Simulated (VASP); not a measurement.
Level of theory: PBE GGA, VASP's PBE PAW potentials (set 64) (plane waves; VASP 6.6.1).

The input files of a VASP run:

File POSCAR:
```
PbI2
1
    2.2800000000    -3.9490760000     0.0000000000
    2.2800000000     3.9490760000     0.0000000000
    0.0000000000     0.0000000000     6.9800000000
Pb I
1 2
Direct
  0.0000000000   0.0000000000   0.0000000000
  0.3333330000   0.6666670000   0.2680000000
  0.6666670000   0.3333330000   0.7320000000
```

INCAR:
```
SYSTEM = PbI2
PREC = Accurate
ENCUT = 300
EDIFF = 1E-8
NELM = 100
ALGO = Normal
LREAL = .FALSE.
LASPH = .TRUE.
ISMEAR = -1
SIGMA = 0.02
GGA = PE
LMAXMIX = 4
LWAVE = .FALSE.
LCHARG = .FALSE.
ISIF = 2
LEPSILON = .TRUE.
IBRION = 8
NSW = 1
```

### KPOINTS
```
Automatic mesh
0
Gamma
4 4 3
0 0 0
```

POTCAR, in this order: Pb_d I (PBE.64 set). Program: vasp_std.

What VASP printed:

### OUTCAR
```


 HEAD OF MICROSCOPIC STATIC DIELECTRIC TENSOR (INDEPENDENT PARTICLE, excluding Hartree and local field effects)
 ------------------------------------------------------
           7.451301     0.000000     0.000000
           0.000000     7.451301    -0.000000
           0.000000     0.000000     7.004814
 ------------------------------------------------------

 MACROSCOPIC STATIC DIELECTRIC TENSOR (including local field effects in DFT)
 ------------------------------------------------------
           6.929242     0.000000     0.000000
           0.000000     6.929243     0.000000
           0.000000     0.000000     5.129305
 ------------------------------------------------------

 PIEZOELECTRIC TENSOR (including local field effects)  for field in x, y, z        (e  Angst)
          XX          YY          ZZ          XY          YZ          ZX
  --------------------------------------------------------------------------------
  x     0.00000     0.00000     0.00000     0.00000     0.00000     0.00000
  y     0.00000     0.00000     0.00000     0.00000     0.00000     0.00000
  z     0.00000     0.00000     0.00000     0.00000     0.00000     0.00000

 PIEZOELECTRIC TENSOR (including local field effects)  for field in x, y, z        (C/m^2)
          XX          YY          ZZ          XY          YZ          ZX
  --------------------------------------------------------------------------------
  x     0.00000     0.00000     0.00000     0.00000     0.00000     0.00000
  y     0.00000     0.00000     0.00000     0.00000     0.00000     0.00000
  z     0.00000     0.00000     0.00000     0.00000     0.00000     0.00000

 BORN EFFECTIVE CHARGES (including local field effects) (in |e|, cummulative output)
 ---------------------------------------------------------------------------------
 ion    1
    1     4.13160     0.00000     0.00000
    2     0.00000     4.13160     0.00000
    3     0.00000    -0.00000     1.84307
 ion    2
    1    -2.06580     0.00000     0.00000
    2     0.00000    -2.06580    -0.00000
    3    -0.00000     0.00000    -0.92153
 ion    3
    1    -2.06580     0.00000     0.00000
    2     0.00000    -2.06580    -0.00000
    3    -0.00000     0.00000    -0.92153

   1 f  =    3.383186 THz    21.257187 2PiTHz  112.850950 cm-1    13.991728 meV

   2 f  =    2.853046 THz    17.926217 2PiTHz   95.167374 cm-1    11.799245 meV

   3 f  =    2.327904 THz    14.626654 2PiTHz   77.650528 cm-1     9.627434 meV

   4 f  =    2.327904 THz    14.626653 2PiTHz   77.650525 cm-1     9.627434 meV

   5 f  =    1.893988 THz    11.900278 2PiTHz   63.176639 cm-1     7.832901 meV

   6 f  =    1.893988 THz    11.900277 2PiTHz   63.176637 cm-1     7.832901 meV

   7 f/i=    0.011348 THz     0.071305 2PiTHz    0.378544 cm-1     0.046933 meV

   8 f/i=    0.017995 THz     0.113064 2PiTHz    0.600237 cm-1     0.074420 meV

   9 f/i=    0.017995 THz     0.113064 2PiTHz    0.600237 cm-1     0.074420 meV

 MACROSCOPIC STATIC DIELECTRIC TENSOR IONIC CONTRIBUTION
 ------------------------------------------------------
          14.611513     0.000000    -0.000000
           0.000000    14.611515     0.000000
          -0.000000     0.000000     0.913926
 ------------------------------------------------------

 ELASTIC MODULI CONTR FROM IONIC RELAXATION (kBar)
 Direction    XX          YY          ZZ          XY          YZ          ZX
 --------------------------------------------------------------------------------
 XX        -185.3051    -57.3302   -151.0848      0.0000   -112.8152      0.0000
 YY         -57.3302   -185.3051   -151.0848     -0.0000    112.8152     -0.0000
 ZZ        -151.0848   -151.0848   -188.1557     -0.0000     -0.0000     -0.0000
 XY           0.0000     -0.0000     -0.0000    -63.9875      0.0000   -104.6646
 YZ        -112.8152    112.8152     -0.0000      0.0000   -198.9027      0.0000
 ZX           0.0000     -0.0000     -0.0000   -104.6646      0.0000   -171.2004
 --------------------------------------------------------------------------------

 PIEZOELECTRIC TENSOR IONIC CONTR  for field in x, y, z        (C/m^2)
          XX          YY          ZZ          XY          YZ          ZX
  --------------------------------------------------------------------------------
  x     0.00000    -0.00000    -0.00000    -0.00000     0.00000    -0.00000
  y    -0.00000     0.00000    -0.00000    -0.00000    -0.00000    -0.00000
  z     0.00000     0.00000     0.00000     0.00000    -0.00000     0.00000
```
(Selected blocks of OUTCAR.)

At this cut-off the stress carries a Pulay error, which pulls relaxed volumes low. The dielectric response may not be converged in the k-mesh; for small gaps it tends to come out too large. Tensors are in the Cartesian frame of the cell as typed.

The structure is a typed PbI2 crystal (P-3m1). The cell was not relaxed at this level. The run is one of a series of settings (EDIFF = 1E-8, IBRION = 8, LEPSILON = .TRUE., NSW = 1 against the base run), some of them coarse on purpose.
